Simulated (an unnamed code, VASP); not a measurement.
# Zr2SbN in VASP and in the unnamed code

```xyz
4
Lattice="3.7159 0.0000 0.0000 0.0000 3.7159 0.0000 0.0000 0.0000 5.2909" Properties=species:S:1:pos:R:3 pbc="T T T"
Zr    0.0000    0.0000    0.0000
Zr    1.8580    1.8580    2.6455
Sb    0.0000    0.0000    2.6455
N     1.8580    1.8580    0.0000
```

The cell comes from a database or a generator and needn't be the stable form of this composition.

Alike in both runs: task relaxation of cell and atoms; functional LDA; k mesh 12 × 12 × 8; occupations gaussian, width 0.1 eV; no spin polarisation.

```csv
,VASP,unnamed code
version,VASP 6.6.1,unnamed code
potentials or method,"VASP PAW LDA potentials, release 64 (Zr_sv, Sb, N)","scalar-relativistic, plane waves, PAW"
plane-wave cutoff (eV),600,420
valence electrons in the cell,34,44
```

```csv
,VASP,unnamed code,unnamed code less VASP
"gap on the k mesh at the Fermi level, each at its own relaxed structure (eV)",none,none,-
relaxed volume (Å³/atom),18.37,18.33,-0.043
relaxed cell length with the largest relative difference (Å),5.300,5.294,-0.0064
```

A gap of «none» marks a metal or a gap that the smearing closes. The two sets of potentials don't hold the same shells in valence.

The runs have no spin-orbit coupling, so splittings on Sb are missing.
